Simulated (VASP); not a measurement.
Output of a VASP run:

OSZICAR:
```
       N       E                     dE             d eps       ncg     rms          rms(c)
DAV:   1     0.178035265306E+03    0.17804E+03   -0.13337E+04  5290   0.179E+03
DAV:   2    -0.178775665830E+02   -0.19591E+03   -0.18864E+03  5255   0.342E+02
DAV:   3    -0.271533236434E+02   -0.92758E+01   -0.89386E+01  5884   0.992E+01
DAV:   4    -0.273679150123E+02   -0.21459E+00   -0.21312E+00  6059   0.132E+01
DAV:   5    -0.273756585825E+02   -0.77436E-02   -0.77421E-02  6332   0.243E+00    0.194E+01
DAV:   6    -0.272497685110E+02    0.12589E+00   -0.55989E+01  6030   0.122E+02    0.171E+01
DAV:   7    -0.237259568651E+02    0.35238E+01   -0.16402E+01  5841   0.677E+01    0.406E+00
DAV:   8    -0.237286349592E+02   -0.26781E-02   -0.83196E-01  7379   0.150E+01    0.280E+00
DAV:   9    -0.236998394288E+02    0.28796E-01   -0.29899E-01  7035   0.186E+01    0.197E+00
DAV:  10    -0.236702540742E+02    0.29585E-01   -0.63148E-02  7100   0.829E+00    0.480E-01
DAV:  11    -0.236693902957E+02    0.86378E-03   -0.97519E-03  7767   0.170E+00    0.309E-01
DAV:  12    -0.236689221717E+02    0.46812E-03   -0.23087E-03  7155   0.166E+00    0.151E-01
DAV:  13    -0.236688456308E+02    0.76541E-04   -0.42181E-04  7133   0.588E-01    0.396E-02
DAV:  14    -0.236688390547E+02    0.65761E-05   -0.68593E-05  6070   0.117E-01    0.177E-02
DAV:  15    -0.236688343536E+02    0.47011E-05   -0.93033E-06  6197   0.573E-02    0.696E-03
DAV:  16    -0.236688342328E+02    0.12087E-06   -0.10544E-06  3038   0.160E-02
   1 F= -.23668834E+02 E0= -.23669139E+02  d E =0.913851E-03
```

**OUTCAR**
```
------------------------ aborting loop because EDIFF is reached ----------------------------------------
  FORCE on cell =-STRESS in cart. coord.  units (eV):
  Direction    XX          YY          ZZ          XY          YZ          ZX
  --------------------------------------------------------------------------------------
  Total       -0.5288233      0.3763793     -0.8245194      0.0000000      0.0000000      0.0000000
  in kB      -19.5667561     13.9262437    -30.5076768      0.0000000      0.0000000      0.0000000
  external PRESSURE =     -12.0493964 kB  Pullay stress =       0.0000000 kB
  volume of cell :       43.30
      direct lattice vectors                 reciprocal lattice vectors
     3.533222000  0.000000000  0.000000000     0.283027786  0.000000000  0.000000000
     0.000000000  3.446604000  0.000000000     0.000000000  0.290140672  0.000000000
     0.000000000  0.000000000  3.555822000     0.000000000  0.000000000  0.281228925
 POSITION                                       TOTAL-FORCE (eV/Angst)
 -----------------------------------------------------------------------------------
      0.00000      0.00000      0.00000         0.062429      0.000000      0.000000
      0.00000      1.72330      1.77791         0.116813      0.000000      0.000000
      1.76661      0.00000      1.77791        -0.011154      0.000000      0.000000
      1.78745      1.72330      0.00000        -0.168088      0.000000      0.000000
 -----------------------------------------------------------------------------------
    total drift:                               -0.000581     -0.000000      0.000015
  FREE ENERGIE OF THE ION-ELECTRON SYSTEM (eV)
  ---------------------------------------------------
  free  energy   TOTEN  =       -23.6688342328 eV

  energy  without entropy=      -23.6697480836  energy(sigma->0) =      -23.66913885
```
(Selected blocks of OUTCAR.)

**POSCAR**
```
Ni3Si
1
    3.5332220000     0.0000000000     0.0000000000
    0.0000000000     3.4466040000     0.0000000000
    0.0000000000     0.0000000000     3.5558220000
Si Ni
1 3
Direct
  0.0000000000   0.0000000000   0.0000000000
  0.0000000000   0.5000000000   0.5000000000
  0.5000000000   0.0000000000   0.5000000000
  0.5058990000   0.5000000000   0.0000000000
```

### Question
Reconstruct the remaining input files.

### Answer
This is not unique; one that fits is the input of the run itself, PBE GGA, plane waves, VASP's PBE PAW potentials (set 64).

### KPOINTS
```
Automatic mesh
0
Gamma
8 8 8
0 0 0
```

### INCAR
```
! general
SYSTEM   =  Ni3Si
PREC     =  Accurate
ENCUT    =  400
LREAL    =  .FALSE.
LASPH    =  .TRUE.

! electronic loop
EDIFF    =  1E-6
NELM     =  100
ALGO     =  Normal
LMAXMIX  =  4

! smearing
ISMEAR   =  1
SIGMA    =  0.1

! functional
GGA      =  PE

! ions
ISIF     =  2

! output
LWAVE    =  .FALSE.
LCHARG   =  .FALSE.
```

POTCAR, in this order: Si Ni (PBE.64 set). Program: vasp_std.

The compound is Ni3Si in the L1_2 structure. The cell was not relaxed at this level, atoms are displaced from their ideal sites. The run is not spin-polarised, so no magnetic state was tried.
